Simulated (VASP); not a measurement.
Output of a VASP run:

**OSZICAR**
```
       N       E                     dE             d eps       ncg     rms          rms(c)
DAV:   1     0.593417244721E+03    0.59342E+03   -0.26163E+04   465   0.165E+03
DAV:   2     0.622226251590E+02   -0.53119E+03   -0.51699E+03   506   0.448E+02
DAV:   3    -0.247302563933E+02   -0.86953E+02   -0.83538E+02   540   0.148E+02
DAV:   4    -0.306204448095E+02   -0.58902E+01   -0.58452E+01   559   0.397E+01
DAV:   5    -0.307776125721E+02   -0.15717E+00   -0.15676E+00   559   0.632E+00    0.726E+00
DAV:   6    -0.303150976395E+02    0.46251E+00   -0.87971E-01   623   0.129E+01    0.445E+00
DAV:   7    -0.302575636025E+02    0.57534E-01   -0.68608E-01   516   0.382E+00    0.786E-01
DAV:   8    -0.302600824637E+02   -0.25189E-02   -0.93119E-02   514   0.293E+00    0.415E-01
DAV:   9    -0.302623468260E+02   -0.22644E-02   -0.14173E-02   540   0.980E-01    0.166E-01
DAV:  10    -0.302623579663E+02   -0.11140E-04   -0.20178E-03   623   0.285E-01    0.780E-02
DAV:  11    -0.302626052866E+02   -0.24732E-03   -0.63993E-04   516   0.994E-02    0.196E-02
DAV:  12    -0.302626309898E+02   -0.25703E-04   -0.73873E-05   527   0.585E-02    0.247E-02
DAV:  13    -0.302626435050E+02   -0.12515E-04   -0.29560E-05   492   0.263E-02    0.566E-03
DAV:  14    -0.302626423671E+02    0.11379E-05   -0.60108E-06   519   0.187E-02    0.289E-03
DAV:  15    -0.302626426032E+02   -0.23610E-06   -0.73541E-07   308   0.603E-03
   1 F= -.30262643E+02 E0= -.30262643E+02  d E =-.657865E-19
```

File OUTCAR:
```
------------------------ aborting loop because EDIFF is reached ----------------------------------------
  FORCE on cell =-STRESS in cart. coord.  units (eV):
  Direction    XX          YY          ZZ          XY          YZ          ZX
  --------------------------------------------------------------------------------------
  Total        0.5622660      0.5622661      0.6366826      0.0000000     -0.0000000      0.0000000
  in kB        4.2799259      4.2799265      4.8463788      0.0000000     -0.0000000      0.0000000
  external PRESSURE =       4.4687437 kB  Pullay stress =       0.0000000 kB
  volume of cell :      210.48
      direct lattice vectors                 reciprocal lattice vectors
     3.814068000  0.000000000  0.000000000     0.262187250  0.151373869  0.000000000
    -1.907034000  3.303080000  0.000000000     0.000000000  0.302747738  0.000000000
     0.000000000  0.000000000 16.707392000     0.000000000  0.000000000  0.059853746
  FREE ENERGIE OF THE ION-ELECTRON SYSTEM (eV)
  ---------------------------------------------------
  free  energy   TOTEN  =       -30.2626426032 eV

  energy  without entropy=      -30.2626426032  energy(sigma->0) =      -30.26264260
```
(Selected blocks of OUTCAR.)

**POSCAR**
```
GaSe
1
    3.8140680000     0.0000000000     0.0000000000
   -1.9070340000     3.3030800000     0.0000000000
    0.0000000000     0.0000000000    16.7073920000
Ga Se
4 4
Direct
  0.3333330000   0.6666670000   0.1761400000
  0.6666670000   0.3333330000   0.8238600000
  0.6666670000   0.3333330000   0.6761400000
  0.3333330000   0.6666670000   0.3238600000
  0.3333330000   0.6666670000   0.6061300000
  0.6666670000   0.3333330000   0.3938700000
  0.6666670000   0.3333330000   0.1061300000
  0.3333330000   0.6666670000   0.8938700000
```

Problem. Write an INCAR and KPOINTS that could have produced this output.

Solution. Several could match; the one computed here: the input of the run itself, PBE GGA, plane waves, VASP's PBE PAW potentials (set 64).

INCAR:
```
SYSTEM = GaSe
PREC = Accurate
ENCUT = 300
EDIFF = 1E-6
NELM = 100
ALGO = Normal
LREAL = .FALSE.
LASPH = .TRUE.
ISMEAR = 0
SIGMA = 0.01
GGA = PE
LMAXMIX = 4
LWAVE = .FALSE.
LCHARG = .FALSE.
ISIF = 2
```

**KPOINTS**
```
kpoints
0
Gamma
5 5 1
```

POTCAR, in this order: Ga_d Se (PBE.64 set). Program: vasp_std.

At this cut-off the stress carries a Pulay error, which pulls relaxed volumes low.

The structure comes from a computed database's GaSe entry, a phase known from measurement. The cell was not relaxed at this level.
